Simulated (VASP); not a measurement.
Li2Se (antifluorite) relaxed at rising pressure, in one space group throughout; other phases were not tried. The pressures are those reached. Method: PBE GGA, VASP's PBE PAW potentials (set 64) (plane waves; VASP).

```json
[
 {"P (GPa)": "0.03", "V (Å³/atom)": "18.000", "k-mesh": "6×6×6"},
 {"P (GPa)": "4.92", "V (Å³/atom)": "16.047", "k-mesh": "7×7×7"},
 {"P (GPa)": "10.01", "V (Å³/atom)": "14.753", "k-mesh": "7×7×7"},
 {"P (GPa)": "20.09", "V (Å³/atom)": "13.113", "k-mesh": "7×7×7"},
 {"P (GPa)": "30.07", "V (Å³/atom)": "12.047", "k-mesh": "7×7×7"}
]
```

A change of mesh leaves a small step in the series.

Problem. Fit an equation of state and predict the volume at 44.97 GPa.

Solution. Least squares on the third-order Birch-Murnaghan form, P = (3B0/2)(y⁷ − y⁵)[1 + (3/4)(B′ − 4)(y² − 1)] with y = (V0/V)^(1/3), gives V0 = 18.016 Å³/atom, B0 = 34 GPa and B′ = 3.9, and so 10.946 Å³/atom. The run gave 10.943 Å³/atom, -0.0 % from the fit.

Pressures at which the relaxation failed are left out.

The compound is Li2Se in the antifluorite structure. The cell was not relaxed at this level.
